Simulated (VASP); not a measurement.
Sm2SeO2: single point with LDA+U

Sm2SeO2:

```
Sm O Se
1.0
     3.96282    0.00000    0.00000
    -1.98141    3.43190    0.00000
     0.00000    0.00000    6.74964
Sm O Se
2 2 1
Direct
  0.33333 0.66667 0.28000
  0.66667 0.33333 0.72000
  0.33333 0.66667 0.63000
  0.66667 0.33333 0.37000
  0.00000 0.00000 0.00000
```

| Quantity | Value |
| --- | --- |
| Program | VASP 6.6.1 |
| Task | single point |
| Functional | LDA |
| Potentials or basis | VASP PAW PBE potentials, release 64 (Sm, O, Se) |
| Cutoff | 520 eV |
| k mesh | 6 × 6 × 3 |
| Occupations | gaussian, width 0.05 eV |
| Spin | collinear spin, ferromagnetic start |
| Starting moments | [5.0, 5.0, 0.0, 0.0, 0.0] μB |
| Hubbard terms | Sm f U = 3.0 eV |

```yaml
Pressure: -4.9 GPa
Largest_force: 1.209 eV/Å
Band_gap_on_the_k_mesh: zero (filled and empty bands overlap)
Net_moment: 10.00 μB per cell
Site_moments: Sm +4.97; O -0.07; Se -0.07 μB
Valence_electrons_inside_the_program's_atomic_spheres: Sm 13.36; O 4.96; Se 3.96
```

Forces in eV/Å, atoms in the order of the input:
```
Sm   0.000  0.000  1.209
Sm   0.000  0.000 -1.209
O    0.000  0.000 -0.032
O    0.000  0.000  0.032
Se   0.000  0.000  0.000
```

Stress tensor (GPa, compression positive):
```
-5.54  0.00  0.00
 0.00 -5.54  0.00
 0.00  0.00 -3.66
```

Levels at points of the mesh, in eV from the Fermi level:
Spin up:
| k point | band 26 | band 27 | band 28 | band 29 | band 30 | band 31 | band 32 | band 33 | band 34 | band 35 |
| --- | --- | --- | --- | --- | --- | --- | --- | --- | --- | --- |
| (0.00, 0.00, 0.00) | -2.28 | -2.28 | -1.06 | -0.10 | -0.10 | -0.01 | 0.39 | 0.55 | 0.72 | 2.97 |
| (0.50, 0.00, 0.00) | -2.14 | -1.88 | -1.37 | -1.32 | -1.00 | 0.12 | 0.33 | 0.54 | 0.59 | 2.79 |
Spin down:
| k point | band 16 | band 17 | band 18 | band 19 | band 20 | band 21 | band 22 | band 23 | band 24 | band 25 |
| --- | --- | --- | --- | --- | --- | --- | --- | --- | --- | --- |
| (0.00, 0.00, 0.00) | -3.16 | -3.16 | -0.82 | -0.48 | -0.48 | 2.13 | 3.13 | 3.26 | 3.49 | 3.65 |
| (0.50, 0.00, 0.00) | -2.54 | -2.06 | -1.87 | -1.37 | -1.22 | 2.42 | 3.11 | 3.16 | 3.34 | 3.60 |

Eigenvalues of the final occupation matrices:
| site | spin | trace | eigenvalues |
| --- | --- | --- | --- |
| site 1 f | 1 | 5.08 | 0.04 0.10 0.99 0.99 0.99 0.99 0.99 |
| site 1 f | 2 | 0.08 | 0.01 0.01 0.01 0.01 0.01 0.01 0.02 |
| site 2 f | 1 | 5.08 | 0.04 0.10 0.99 0.99 0.99 0.99 0.99 |
| site 2 f | 2 | 0.08 | 0.01 0.01 0.01 0.01 0.01 0.01 0.02 |

Run time: 17 min on 1 thread of Intel(R) Xeon(R) Platinum 8259CL CPU @ 2.50GHz (Skylake/Cascade Lake), with other jobs on the host, peak memory 0.26 GiB.

Caveat: the magnetic or orbital state may not be the lowest; the PAW data sets were made with another functional, which shifts forces and pressure a little; spin-orbit coupling is left out, which moves the levels of the heavy elements. The state reached can hang on the start; a lower one may exist.
